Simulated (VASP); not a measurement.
These are PBE GGA, VASP's PBE PAW potentials (set 64) (plane waves; VASP) values and carry that method's errors.

Input for VASP

File KPOINTS:
```
Automatic mesh
0
Gamma
1 1 1
```

**POSCAR**
```
GeSi62
1
   10.9370747000     0.0000000000     0.0000000000
    0.0000000000    10.9370747000     0.0000000000
    0.0000000000     0.0000000000    10.9370747000
Si Ge
62 1
Direct
  0.4991833689   0.0005174968   0.0005820626
  0.6253677725   0.1269278490   0.1268970149
  0.7495660266   0.2505808733   0.0003446087
  0.8733653579   0.3750730321   0.1266381689
  0.7495776698   0.0002892440   0.2504767286
  0.8732251111   0.1268546122   0.3748956836
  0.9998649528   0.9996310963   0.9999873460
  0.1246817913   0.1255053612   0.1254043761
  0.2502713392   0.2498174838   0.0004067259
  0.3760493573   0.3760641613   0.1270014190
  0.5000083556   0.4999071614   0.0002702525
  0.6242005827   0.6244959229   0.1262851820
  0.7500199644   0.7497745524   0.0001572211
  0.8744178420   0.8749840646   0.1254791084
  0.2502889544   0.0004612476   0.2496834911
  0.3759403128   0.1266348336   0.3762388699
  0.5000564876   0.2509362442   0.2514281582
  0.7485739904   0.4999190052   0.2507103817
  0.8733304124   0.6240433095   0.3755834501
  0.4998367082   0.9998033846   0.5002010003
  0.6239528312   0.1263659273   0.6243185896
  0.7479747960   0.2508895442   0.4995337120
  0.8728930648   0.3756245079   0.6238081243
  0.7502244033   0.0003395071   0.7496354957
  0.8745590020   0.1254050162   0.8752048571
  0.9994064350   0.5005168526   0.0003424988
  0.1244543971   0.6251628800   0.1251504842
  0.2499949436   0.7498759364   0.9998454009
  0.3749381463   0.8752666901   0.1252469856
  0.9995614472   0.2505685315   0.2504686229
  0.1249272569   0.3751000731   0.3751350504
  0.2494742344   0.5005084976   0.2501622167
  0.3761495412   0.6239312046   0.3730607197
  0.4996179486   0.7503414945   0.2501673074
  0.6248529317   0.8750201271   0.3751638991
  0.9993031936   0.0003465913   0.5004609023
  0.1242605145   0.1252202369   0.6250942899
  0.2493574239   0.2500691880   0.5005703667
  0.3760957665   0.3729997493   0.6239256041
  0.6267312972   0.6239218380   0.6238691278
  0.7498047332   0.7501830082   0.5003069624
  0.8747618261   0.8752022875   0.6250016293
  0.2498189436   0.9999718005   0.7499804870
  0.3749478927   0.1252553275   0.8753961766
  0.4995696065   0.2501094219   0.7504223529
  0.6248496900   0.3751508150   0.8750137446
  0.7497856148   0.5003511835   0.7502108108
  0.8747975348   0.6250657165   0.8752184255
  0.9995624438   0.7498103844   0.2499054866
  0.1253153035   0.8750327275   0.3757949376
  0.9994415521   0.4997348890   0.4997568358
  0.1251029860   0.6247494463   0.6247610949
  0.2510487864   0.7487153986   0.4999589694
  0.3748855830   0.8744954680   0.6251140377
  0.9993960581   0.2499053097   0.7497493803
  0.1252272051   0.3760352766   0.8748316755
  0.2511165846   0.4999303484   0.7486839568
  0.3751045095   0.6248075266   0.8747002990
  0.4999393824   0.7488336223   0.7489980489
  0.6244489828   0.8752053197   0.8748822362
  0.0000279829   0.7498957000   0.7498871741
  0.1250462172   0.8748985683   0.8749691478
  0.5139926486   0.4853651241   0.4854986254
```

### INCAR
```
SYSTEM = GeSi62
PREC = Normal
ENCUT = 400
EDIFF = 1E-6
NELM = 100
ALGO = Fast
LREAL = Auto
LASPH = .TRUE.
ISMEAR = 0
SIGMA = 0.05
GGA = PE
LMAXMIX = 4
LWAVE = .TRUE.
LCHARG = .FALSE.
NELMIN = 4
ISYM = 0
ISPIN = 2
NUPDOWN = 2
MAGMOM = 63*0.0317
LORBIT = 11
LHYPERFINE = .TRUE.
```

POTCAR, in this order: Si Ge (PBE.64 set). Program: vasp_gam. Read from the step before: WAVECAR.

Output of the run:

**OSZICAR**
```
       N       E                     dE             d eps       ncg     rms          rms(c)
DAV:   1    -0.331468830826E+03   -0.33147E+03   -0.31619E-05   792   0.120E-02    0.586E-03
RMM:   2    -0.331468829588E+03    0.12381E-05   -0.61726E-06   617   0.444E-03    0.242E-03
RMM:   3    -0.331468829495E+03    0.93507E-07   -0.26411E-06   508   0.244E-03    0.146E-03
RMM:   4    -0.331468829530E+03   -0.35368E-07   -0.58833E-07   407   0.129E-03
   1 F= -.33146883E+03 E0= -.33145446E+03  d E =-.287470E-01  mag=     2.0000
```

**OUTCAR**
```
------------------------ aborting loop because EDIFF is reached ----------------------------------------
  FORCE on cell =-STRESS in cart. coord.  units (eV):
  Direction    XX          YY          ZZ          XY          YZ          ZX
  --------------------------------------------------------------------------------------
  Total        2.4196062      2.6401142      2.5409622      0.3689422     -1.1534850     -0.0423249
  in kB        2.9631370      3.2331791      3.1117539      0.4518200     -1.4125994     -0.0518326
  external PRESSURE =       3.1026900 kB  Pullay stress =       0.0000000 kB
  volume of cell :     1308.29
      direct lattice vectors                 reciprocal lattice vectors
    10.937074700  0.000000000  0.000000000     0.091432127  0.000000000  0.000000000
     0.000000000 10.937074700  0.000000000     0.000000000  0.091432127  0.000000000
     0.000000000  0.000000000 10.937074700     0.000000000  0.000000000  0.091432127
 POSITION                                       TOTAL-FORCE (eV/Angst)
 -----------------------------------------------------------------------------------
      5.45961      0.00566      0.00637         0.011440      0.001462      0.000317
      6.83969      1.38822      1.38788         0.003690      0.001854     -0.000387
      8.19806      2.74062      0.00377         0.005360     -0.004680     -0.006243
      9.55206      4.10220      1.38505        -0.000694     -0.006984     -0.000069
      8.19819      0.00316      2.73948         0.004229     -0.001490      0.001027
      9.55053      1.38742      4.10026        -0.002512     -0.003438     -0.010502
     10.93560     10.93304     10.93694        -0.004066      0.013600      0.004461
      1.36365      1.37266      1.37156         0.001959     -0.003974     -0.002040
      2.73724      2.73227      0.00445        -0.004064     -0.003627      0.006543
      4.11288      4.11304      1.38902        -0.004294     -0.003347      0.000377
      5.46863      5.46752      0.00296         0.003693      0.002271      0.001351
      6.82693      6.83016      1.38119        -0.004184      0.004116      0.002748
      8.20302      8.20034      0.00172         0.003114     -0.001974     -0.000825
      9.56357      9.56977      1.37237         0.005870     -0.002991     -0.004831
      2.73743      0.00504      2.73081        -0.000899      0.003350     -0.001160
      4.11169      1.38501      4.11495        -0.008104      0.001468      0.006548
      5.46916      2.74451      2.74989        -0.012870     -0.005614     -0.004957
      8.18721      5.46765      2.74204         0.002443      0.012167     -0.008098
      9.55168      6.82521      4.10778        -0.002951      0.014521      0.002219
      5.46675     10.93492      5.47074         0.002062      0.001885      0.002515
      6.82422      1.38207      6.82822         0.002659     -0.000472      0.004737
      8.18066      2.74400      5.46344         0.012607     -0.013067      0.016309
      9.54690      4.10823      6.82264         0.003102      0.004226      0.007971
      8.20526      0.00371      8.19882        -0.007667      0.003811      0.000108
      9.56512      1.37156      9.57218         0.002850     -0.000266     -0.000368
     10.93058      5.47419      0.00375         0.000064     -0.005607      0.002324
      1.36117      6.83745      1.36878        -0.004877     -0.000261     -0.001312
      2.73421      8.20145     10.93538        -0.007278     -0.000567      0.005196
      4.10073      9.57286      1.36984         0.000463     -0.000619     -0.001905
     10.93228      2.74049      2.73939        -0.000134     -0.000135      0.000311
      1.36634      4.10250      4.10288         0.002560      0.000385     -0.003276
      2.72852      5.47410      2.73604        -0.007026      0.010374      0.001778
      4.11398      6.82398      4.08019        -0.003965      0.003634     -0.003391
      5.46436      8.20654      2.73610        -0.004204      0.006651     -0.002361
      6.83406      9.57016      4.10320         0.000108     -0.000765     -0.002169
     10.92945      0.00379      5.47358         0.000235      0.006063     -0.003337
      1.35905      1.36954      6.83670         0.000152     -0.004699      0.002922
      2.72724      2.73503      5.47478         0.000744      0.003373      0.004975
      4.11339      4.07953      6.82392         0.000171     -0.002756     -0.000768
      6.85461      6.82388      6.82330         0.008103     -0.002418     -0.005346
      8.20067      8.20481      5.47189        -0.003337      0.000510      0.002474
      9.56734      9.57215      6.83569         0.003948     -0.001359     -0.000217
      2.73229     10.93677      8.20259        -0.000152     -0.003006     -0.000205
      4.10083      1.36993      9.57427        -0.005565      0.005740      0.002812
      5.46383      2.73547      8.20743        -0.008578      0.002982      0.005822
      6.83403      4.10305      9.57009         0.000097     -0.001698      0.001440
      8.20046      5.47238      8.20511        -0.006616      0.007509      0.002199
      9.56773      6.83639      9.57233        -0.000431      0.003630     -0.002945
     10.93229      8.20073      2.73323         0.004033     -0.006217      0.004853
      1.37058      9.57030      4.11010        -0.004837      0.002495     -0.004606
     10.93097      5.46564      5.46588        -0.000507     -0.001852      0.006267
      1.36826      6.83293      6.83306         0.004851      0.001257     -0.002046
      2.74574      8.18876      5.46809         0.000422     -0.012527     -0.004786
      4.10015      9.56442      6.83692        -0.004598     -0.006690     -0.001672
     10.93047      2.73323      8.20006         0.000426      0.002061     -0.000728
      1.36962      4.11273      9.56810         0.000151     -0.011560      0.000933
      2.74648      5.46778      8.18841         0.005075      0.000601     -0.009613
      4.10255      6.83357      9.56666        -0.004144     -0.000958     -0.005439
      5.46787      8.19005      8.19185         0.004839     -0.002329     -0.005936
      6.82965      9.57219      9.56865         0.003395     -0.002617      0.000107
      0.00031      8.20167      8.20157         0.005648      0.001967      0.005146
      1.36764      9.56883      9.56960        -0.006527      0.010390      0.002106
      5.62158      5.30847      5.30993         0.014520     -0.013789     -0.007354
 -----------------------------------------------------------------------------------
    total drift:                                0.025480     -0.069186     -0.004949
  FREE ENERGIE OF THE ION-ELECTRON SYSTEM (eV)
  ---------------------------------------------------
  free  energy   TOTEN  =      -331.4688295300 eV

  energy  without entropy=     -331.4400825472  energy(sigma->0) =     -331.45445604

 total charge

# of ion       s       p       d       tot
------------------------------------------
    1        0.745   0.932   0.000   1.677
    2        0.740   0.936   0.000   1.676
    3        0.739   0.946   0.000   1.685
    4        0.740   0.937   0.000   1.677
    5        0.739   0.946   0.000   1.685
    6        0.740   0.937   0.000   1.676
    7        0.740   0.940   0.000   1.679
    8        0.738   0.944   0.000   1.682
    9        0.745   0.929   0.000   1.674
   10        0.741   0.936   0.000   1.676
   11        0.739   0.946   0.000   1.685
   12        0.740   0.938   0.000   1.678
   13        0.744   0.932   0.000   1.676
   14        0.738   0.945   0.000   1.683
   15        0.745   0.930   0.000   1.675
   16        0.741   0.936   0.000   1.677
   17        0.783   0.852   0.000   1.634
   18        0.784   0.855   0.000   1.639
   19        0.740   0.936   0.000   1.676
   20        0.739   0.946   0.000   1.685
   21        0.740   0.938   0.000   1.678
...
```
(Selected blocks of OUTCAR.)

The supercell is sampled at Γ alone, which is coarse: total energies, pressure and levels can be off, energies of defects by several tenths of an eV.

The cell is a supercell with a defect, built from Si (diamond): Ge_Si-vac_Si, a Ge atom on a silicon site next to a vacancy, in the neutral charge state. NUPDOWN = 2 holds the total moment at 2 μB, so this is an imposed high-spin state, which need not be the ground state.
